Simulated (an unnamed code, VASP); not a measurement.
## Ti2H2CO2 (Ti2C(OH)2 MXene bilayer, AA): VASP beside the unnamed code

Wanted: the spread between two codes on one cell, functional and k mesh. Of the first pair: The structure shown is the start of the unnamed-code relaxation below; VASP solves that cell, so the two are compared at the walk's first step.

Method: plane waves, with VASP 6.6.1 beside it; PBE with D3(BJ), in the unnamed code.

## (1) Set-up

The cell holds 14 atoms: 4 H, 4 O, 4 Ti and 2 C. Its edges and angles: a = 3.100 Å, b = 3.100 Å, c = 62.006 Å, α = 90.0°, β = 90.0°, γ = 120.0°. Vacuum lies along c.

## (2) the unnamed code: relaxation, PBE with D3(BJ)

The unnamed code runs on its default PAW (the set named soft_2) files.

The two programs are compared at the cell with which this relaxation starts, whose forces are those of its first step.

File input.yaml:

```yaml
crystal:
  lattice:
    - [3.10024, 0.0, 0.0]
    - [-1.55012, 2.6848865978, 0.0]
    - [0.0, 0.0, 62.0061204506]
  atoms:
    - { symbol: H, position: [0.3333333333, 0.6666666667, 0.3749629848] }
    - { symbol: O, position: [0.3333333333, 0.6666666667, 0.3907678762] }
    - { symbol: Ti, position: [0.6666666667, 0.3333333333, 0.4084799665], spin: 1.0 }
    - { symbol: C, position: [0.0, 0.0, 0.4282082143] }
    - { symbol: Ti, position: [0.3333333333, 0.6666666667, 0.447936462], spin: 1.0 }
    - { symbol: O, position: [0.6666666667, 0.3333333333, 0.4656485524] }
    - { symbol: H, position: [0.6666666667, 0.3333333333, 0.4814534437] }
    - { symbol: H, position: [0.3333333333, 0.6666666667, 0.5185465563] }
    - { symbol: O, position: [0.3333333333, 0.6666666667, 0.5343514476] }
    - { symbol: Ti, position: [0.6666666667, 0.3333333333, 0.552063538], spin: 1.0 }
    - { symbol: C, position: [0.0, 0.0, 0.5717917857] }
    - { symbol: Ti, position: [0.3333333333, 0.6666666667, 0.5915200335], spin: 1.0 }
    - { symbol: O, position: [0.6666666667, 0.3333333333, 0.6092321238] }
    - { symbol: H, position: [0.6666666667, 0.3333333333, 0.6250370152] }
  periodic: [true, true, false]
magnetization:
  spin_polarized: true
kpoints:
  mp_grid: { grid: [12, 12, 1] }
hamiltonian:
  xc: pbe
  dispersion: d3bj
scf:
  occupations: { method: fermi_dirac, width: 0.05 }
  convergence: { dr2_threshold: 1.0e-09 }
relax:
  f_tol: 0.004
  max_steps: 90
  cell: {}
output:
  write_potential: true
  write_density: true
  volumetric_format: npy
```

On the command line:

```console
> dft run input.yaml --threads 4 --pin off --max-ram 6144MiB --backend cpu --events-out ev --progress --plain --runs-dir out
```

Numbers of over 12 decimals in the logs are rounded to 6 here.

The program printed:

```text
Warning: relax.cell: scf.convergence.dr2_threshold = 1e-9 eV is looser than the 2.1519849172e-10 eV advised for a relaxation that steers and ends on the stress (1e-10 eV for each atom of the cell: 14, times the square of relax.cell.stress_2d_tol = 0.05 N/m over 25.5 Å (the atoms' height at the walk's start and 5 Å past either face), 1.960e-2 GPa, over a crystal's default 0.05). What an SCF threshold leaves in a stress goes as its square root, and in the free energy as the threshold itself, and one threshold admits the most on a small cell: [figures from the program's tests cut] Set scf.convergence.dr2_threshold to 2.1519849172e-10 eV or tighter. [rest of the remark cut]
Engine: dft, aarch64-unknown-linux-gnu
Pseudopotentials: kind: paw
Pseudopotential: H, paw, valence charge 1, recommended cutoff 420 eV (normal), H.paw
Pseudopotential: O, paw, valence charge 6, recommended cutoff 420 eV (normal), O.paw
Pseudopotential: Ti, paw, valence charge 12, recommended cutoff 420 eV (normal), Ti.paw
Pseudopotential: C, paw, valence charge 4, recommended cutoff 420 eV (normal), C.paw
Functional definition: PBE
  parameter kappa = 0.804
  parameter beta = 0.066725
  exchange = pbe_x(kappa = kappa, mu = beta*pi^2/3)
  correlation = pbe_c(beta = beta)
Crystal: 14 atoms, lattice volume = 516.126 Å³
Basis set: ecut = 420 eV, 10023 PW (Γ), exchange–correlation on 48×48×864 points (8 copies of the dense FFT grid, shifted against one another)
Bands: 58, of which v1, the nominal top of the filled ones, is band 42 counted from 1 (41 counted from 0)
Symmetry: 12 space group operations
Space group: P-3m1 (ITA 164), of the structure as read, at distance tolerance 8.0e-5 Å
Magnetic group: BNS 164.85 (UNI 1315), of the structure as read, at distance tolerance 8.0e-5 Å
k-points: 19 of 144
Non-local potential: H, projectors of the file, l = 0: 2, l = 1: 1
Non-local potential: O, projectors of the file, l = 0: 2, l = 1: 2, l = 2: 1
Non-local potential: Ti, projectors of the file, l = 0: 3, l = 1: 2, l = 2: 3, l = 3: 1
Non-local potential: C, projectors of the file, l = 0: 2, l = 1: 2, l = 2: 1
PAW form: soft (Blöchl's): semilocal exchange-correlation on the pseudo side does not see the compensation charge
PAW one-centre angular grid: H, 110 points (default); XC on 64 Gauss nodes
PAW one-centre angular grid: O, 110 points (default); XC on 64 Gauss nodes
PAW one-centre angular grid: Ti, 590 points (default); XC on 64 Gauss nodes
PAW one-centre angular grid: C, 110 points (default); XC on 64 Gauss nodes
Initial density: superposition of atomic densities (neutral atoms: chi_scale 0, normalization atom)
Starting moments: Σ|m| = 4 μB on 4 of 14 sites
Initial wavefunctions: pseudopotential atomic-orbital guess
Functional: x = pbe(κ = 0.804, μ = 0.219515), c = pbe(β = 0.066725)
SCF iter   1: F=—  HF=-12862.567779 eV  |F-HF|=—  |Δ(HF+E_count)|=         —  Δρ=4.83e-2 (↑4.83e-2 ↓4.10e-2)  dr2=6.54e1  dr2_m=7.68e-1  M=1.555 μB ∫|m|=1.841 μB  β_m=0.30  ethr=3.10e-3  ⟨swp⟩=11.7  Hψ=13585  notcnv=0  defer=2
Mixer restart at iter 1: flushing history
preconditioner: auto → LDOS  [metal: Δε(μ)=0.040 eV  Ē_g=9.966 eV  σ=0.050 eV  W_gap=0.20  n_scr=38 (ndim 8)  ℏωp=10.8 eV  f_vac=0.711  D(μ)=2.78/eV (n_scr^D=18)]
spin=Collinear: LDOS preconditioning applied to the charge; magnetization (m = ρ↑ − ρ↓) channel mixes plain (no charge-response kernel on spin).
SCF iter   2: F=—  HF=-12847.024224 eV  |F-HF|=—  |Δ(HF+E_count)|=    1.55e1  Δρ=2.16e-2 (↑2.16e-2 ↓1.58e-2)  dr2=9.23e0  dr2_m=3.87e-1  M=1.427 μB ∫|m|=1.742 μB  β_m=0.38  ethr=3.10e-3  ⟨swp⟩=5.6  Hψ=6642  notcnv=0  defer=233
SCF iter   3: F=—  HF=-12845.767744 eV  |F-HF|=—  |Δ(HF+E_count)|=    1.26e0  Δρ=1.30e-2 (↑1.30e-2 ↓7.54e-3)  dr2=9.83e0  dr2_m=1.79e-1  M=1.056 μB ∫|m|=1.373 μB  β_m=0.46  ethr=3.10e-3  ⟨swp⟩=10.6  Hψ=8539  notcnv=0  defer=204
SCF iter   4: F=—  HF=-12845.385588 eV  |F-HF|=—  |Δ(HF+E_count)|=   3.82e-1  Δρ=8.35e-3 (↑8.35e-3 ↓5.53e-3)  dr2=3.17e0  dr2_m=1.10e-1  M=0.966 μB ∫|m|=1.262 μB  β_m=0.67  ethr=3.10e-3  ⟨swp⟩=4.6  Hψ=3555  notcnv=0  defer=198
SCF iter   5: F=—  HF=-12845.387653 eV  |F-HF|=—  |Δ(HF+E_count)|=   2.06e-3  Δρ=3.60e-3 (↑3.60e-3 ↓2.25e-3)  dr2=8.39e-2  dr2_m=3.35e-2  M=0.560 μB ∫|m|=0.796 μB  β_m=0.72  ethr=3.10e-3  ⟨swp⟩=5.6  Hψ=4228  notcnv=0  defer=199
[...]
WARN: The output density's exchange-correlation potential varies sharply where the density is thin. Do not read a vacuum level from v_tot or v_xc, or from such a field of the output density. On a cell that repeats whose density bears no net charge and no dipole along the vacuum's axis use v_es (v_loc + v_h of the components); under efield.dipole_correction with no amplitude use v_es + v_field, which holds any externa [...]
SCF converged after 4 iterations
Magnetization: 0.0000 μB (42.0000 up, 42.0000 down)
Absolute magnetization: 0.0000 μB (∫|ρ↑−ρ↓|, with the PAW one-centre terms)
Spin contamination: 0.0000 ħ² per cell (⟨S²⟩ above its minimum at these occupations)
Per-site moments (μB) at R_I (Å): [(1.256065956433263e-9, 0.400997), (-1.0024509249271744e-8, 0.400997), (2.251748099309912e-8, 0.866585), (-3.220476054376076e-8, 0.863507), (2.5394640611905407e-8, 0.863507), (-1.4307296094673354e-8, 0.400836), (1.9891524335995796e-9, 0.400836), (1.9891524361105926e-9, 0.400836), (-1.4307296083887262e-8, 0.400836), (2.5394640573217296e-8, 0.863507), (-3.22047605350087e-8, 0.863507), (2.251748105939092e-8, 0.866585), (-1.0024509266886552e-8, 0.400997), (1.2560659397878198e-9, 0.400997)]
Free energy (F): -12846.427049 eV
Harris-Foulkes:  -12846.427049 eV  (|F-HF|=7.55e-10)
Internal energy: -12846.389591 eV  (E = F + TS)
E sigma→0 (E₀):  -12846.408320 eV
Entropy (-TS):   -0.037458 eV (-2.676 meV/atom)
Fermi energy:    -2.018545 eV
--- Per-component energies (eV) ---
  E_band       = -1876.033397
  E_kinetic    = 2038.536742
  E_local      = -861417.571543  (includes V_loc(G=0)·N_el)
  E_nonlocal   = 279.256554
  E_hartree    = 429551.288264
  E_xc         = -823.426134
  E_vxc        = -1038.636197  (∫ρ·V_xc dr)
  E_paw        = -5022.490947  (= ΣΔE_a)
  E_vpaw       = -840.219594  (= ΣTr[D̂ρ^β])
  E_aug_tail   = 0.005544  (compensation charges beyond the density's cutoff)
  E_ewald      = 422551.005708
  E_disp       = -2.993778  (pairwise vdW)
  E_smearing   = -0.037458  (= −TS)
  E_closure    = -0.000000  (closes the sum)
  Σ components = -12846.427049   (vs F -12846.427049, Δ=0.00e0)
--- Forces (eV/Å), atoms counted from 1 ---
  atom   1  H     -0.00000000     0.00000000    -0.00061668
  atom   2  O     -0.00000000     0.00000000     0.00014350
  atom   3  Ti     0.00000000    -0.00000000     0.00174136
  atom   4  C      0.00000000    -0.00000000    -0.00001486
  atom   5  Ti     0.00000000     0.00000000    -0.00174763
  atom   6  O      0.00000000    -0.00000000     0.00059805
  atom   7  H     -0.00000000    -0.00000000    -0.00010981
  atom   8  H      0.00000000     0.00000000     0.00010981
  atom   9  O      0.00000000     0.00000000    -0.00059805
  atom  10  Ti     0.00000000    -0.00000000     0.00174763
  atom  11  C      0.00000000     0.00000000     0.00001486
  atom  12  Ti     0.00000000     0.00000000    -0.00174136
  atom  13  O      0.00000000    -0.00000000    -0.00014350
  atom  14  H      0.00000000    -0.00000000     0.00061668
  max |Σ_I F_I| component: 1.08e-19 eV/Å
--- 2D stress c σ (N/m, compression-positive) ---
       -0.011052      -0.000000      -0.000000
       -0.000000      -0.011052      -0.000000
       -0.000000      -0.000000      -0.000000
  P = ½ c Tr σ = -0.0111 N/m
--- Band table (eV; the first three rows and the last of 38) ---
  k-point 0 ↑: bands = [... 38 lower, -4.3333, -4.3333, -2.2351, -2.1856, -2.0072, -2.0072, -2.0006, -2.0006, ... 12 higher]
  k-point 1 ↑: bands = [... 38 lower, -4.4594, -4.4300, -2.2200, -2.1826, -2.0709, -2.0519, -1.8696, -1.8596, ... 12 higher]
  k-point 2 ↑: bands = [... 38 lower, -4.6480, -4.6230, -2.6029, -2.5696, -1.8054, -1.7794, -1.5243, -1.5111, ... 12 higher]
  k-point 18 ↓: bands = [... 38 lower, -5.4108, -5.4033, -1.3883, -1.3373, -1.1025, -1.1025, -0.9969, -0.9969, ... 12 higher]
  the weakly bound empty levels are not read free of the cell's end (no_gap_told)
--- Relaxed structure (15 steps of the walk, 14 accepted, 2 SCFs on fresh bases) ---
  F+E_penalty+E_count = -12846.42704934 eV   max|allowed force component| = 1.748e-3 eV/Å   (the final SCF, on the basis selected at the relaxed cell)
  cell:  # Å, volume = 498.3220 Å³
    - [3.046298, 0, 0]
    - [-1.523149, 2.638172, 0]
    - [0, 0, 62.0061204506]
  atoms:
    - { symbol: H, position: [0.333333, 0.666667, 0.385750] }
    - { symbol: O, position: [0.333333, 0.666667, 0.401427] }
    - { symbol: Ti, position: [0.666667, 0.333333, 0.421829] }
    - { symbol: C, position: [1.7986345192847534e-17, 0, 0.440358] }
    - { symbol: Ti, position: [0.333333, 0.666667, 0.458667] }
    - { symbol: O, position: [0.666667, 0.333333, 0.479528] }
    - { symbol: H, position: [0.666667, 0.333333, 0.495199] }
    - { symbol: H, position: [0.333333, 0.666667, 0.504801] }
    - { symbol: O, position: [0.333333, 0.666667, 0.520472] }
    - { symbol: Ti, position: [0.666667, 0.333333, 0.541333] }
    - { symbol: C, position: [-1.79863451928452e-17, 0, 0.559642] }
    - { symbol: Ti, position: [0.333333, 0.666667, 0.578171] }
    - { symbol: O, position: [0.666667, 0.333333, 0.598573] }
    - { symbol: H, position: [0.666667, 0.333333, 0.614250] }
```

The job ended after 9.5 min (4 threads of Arm Neoverse V1, shared host; peak memory 1.7 GiB).

Reading the cycles: dr2 is the Hartree energy of the density residual (eV), the measure of convergence; HF is the Harris–Foulkes estimate of the energy, which meets the free energy F at convergence.

(Part 1 of 3 ends here.)

[Lines on the potential files, build, host, timing and source positions are cut from VASP's logs without a mark.]

[Logs are printed without paths, hosts, clocks, repeated set-up lines and the standing remarks that a program may print on its own settings, such as how far it seeks lower states.]

[Hosts, paths, dates, database ids (printed as entryN), source tags and the programs' standing remarks are cut or masked in the printed files.]

[VASP runs that did not converge can be left out without a line of their own.]
